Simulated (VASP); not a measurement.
Input:

```yaml
crystal:
  lattice:
    - [0.00000, 3.16151, 3.16151]
    - [3.16151, 0.00000, 3.16151]
    - [3.16151, 3.16151, 0.00000]
  atoms:
    - { symbol: Si, position: [0.00000, 0.00000, 0.00000] }
    - { symbol: Mg, position: [0.25000, 0.25000, 0.25000] }
    - { symbol: Mg, position: [0.75000, 0.75000, 0.75000] }
```

Computed with PBEsol GGA, VASP's PBE PAW potentials (set 64) (plane waves; VASP). Numerical set-up: 530 eV cut-off, 6×6×6 Γ-centred mesh, Gaussian smearing of 0.050 eV, potentials Si Mg.

Give the elastic stiffness tensor with the ions relaxed (GPa, in the frame of the cell).

```json
[
 {"": "xx", "xx": "117", "yy": "26.6", "zz": "26.6", "yz": "0.0", "xz": "0.0", "xy": "0.0"},
 {"": "yy", "xx": "26.6", "yy": "117", "zz": "26.6", "yz": "0.0", "xz": "0.0", "xy": "0.0"},
 {"": "zz", "xx": "26.6", "yy": "26.6", "zz": "117", "yz": "0.0", "xz": "0.0", "xy": "0.0"},
 {"": "yz", "xx": "0.0", "yy": "0.0", "zz": "0.0", "yz": "43.7", "xz": "0.0", "xy": "0.0"},
 {"": "xz", "xx": "0.0", "yy": "0.0", "zz": "0.0", "yz": "0.0", "xz": "43.7", "xy": "0.0"},
 {"": "xy", "xx": "0.0", "yy": "0.0", "zz": "0.0", "yz": "0.0", "xz": "0.0", "xy": "43.7"}
]
```

Predict the Hill bulk modulus, Hill shear modulus, Young's modulus, Poisson's ratio.

- Hill bulk modulus: 56.7 GPa
- Hill shear modulus: 44.3 GPa
- Young's modulus: 105 GPa
- Poisson's ratio: 0.190

The structure comes from a measured Mg2Si entry (Fm-3m) of the Crystallography Open Database, whose conditions weren't checked. It was relaxed first.
